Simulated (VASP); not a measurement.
Given:

```
MoTe2
1.0
    3.57262     0.00000     0.00000
   -1.78631     3.09398     0.00000
    0.00000     0.00000    20.05368
Te Mo
2 1
Direct
  0.33333   0.66667   0.59187
  0.33333   0.66667   0.40813
  0.66667   0.33333   0.50000
```

These are optB88-vdW, VASP's PBE PAW potentials (set 64) (plane waves; VASP) values and carry that method's errors. Numerical set-up: PREC = Normal, EDIFF = 1E-5, 400 eV cut-off, 12×12×1 Γ-centred mesh, Gaussian smearing of 0.050 eV, potentials Te Mo_sv.

The ions and cell shape at fixed volume are relaxed. Predict the relaxed structure.

```
MoTe2
1.0
    3.56851     0.00000     0.00000
   -1.78426     3.09042     0.00000
    0.00000     0.00000    20.09985
Te Mo
2 1
Cartesian
  0.00000   2.06028  11.86314
  0.00000   2.06028   8.23671
  1.78426   1.03014  10.04992
```

How much energy does the relaxation gain?

The energy (σ→0) changes by -4.1 meV/atom, in 5 ionic steps.

The cell is a sheet with vacuum, built from MoTe2 (2H layered).
